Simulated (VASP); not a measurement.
Energy against volume of HgS (zinc blende). Level of theory: vdW-DF-cx, VASP's PBE PAW potentials (set 64) (plane waves; VASP 6.6.1). Settings: 520 eV cut-off, 11×11×11 Γ-centred mesh, first-order Methfessel-Paxton smearing of 0.10 eV, potentials Hg S.

```csv
V (Å³/atom),E (eV/atom)
24.322,-0.21372
25.099,-0.22859
25.875,-0.23336
26.651,-0.22969
```

Q: Fit these four points and predict the energy of the run at 27.427 Å³/atom.

A: A cubic in V^(−2/3), the third-order Birch-Murnaghan form, passes through the four points with V0 = 25.90 Å³/atom and B0 = 58 GPa, and gives -0.2189 eV/atom there. The run gave -0.2190 eV/atom, -0.0 meV/atom from the fit; all five points give B0 = 58 GPa.

The compound is HgS in the zinc blende structure, metacinnabar; cinnabar is the stable form. It was relaxed first.
